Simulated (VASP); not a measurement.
Here is the system:

```xyz
3
Lattice="3.8655 0.0000 0.0000 -1.9327 3.3476 0.0000 0.0000 0.0000 6.4528" Properties=species:S:1:pos:R:3 pbc="T T T"
Mn     0.0000     0.0000     0.0000
Br     0.0000     2.2317     1.5059
Br     1.9327     1.1159     4.9469
```

Calculation: r2SCAN meta-GGA, VASP's PBE PAW potentials (set 64) (plane waves; VASP 6.6.1). Numerical set-up: 400 eV cut-off, 7×7×4 Γ-centred mesh, tetrahedra with Blöchl corrections, potentials Mn_pv Br.

The run has a spin-polarised start. Other spin orders were not tried in this run.

Question: What does the run give for the cell moment, energy per atom (σ→0), band gap (over mesh and band path) with the smallest direct gap where there is one?

Answer: 
* **band gap (over mesh and band path)**: 2.62 eV
* **smallest direct gap (over mesh and band path)**: 2.72 eV
* **cell moment**: 5.00 μB
* **energy per atom (σ→0)**: -15.023 eV/atom

Question: Give the moment on each site (PAW-sphere projection).

Answer: 
```csv
site,moment (μB)
Mn1,4.52
Br2,0.08
Br3,0.08
```

The structure comes from a computed database's MnBr2 entry (P-3m1); how it stands against other phases isn't given here. It was relaxed first.
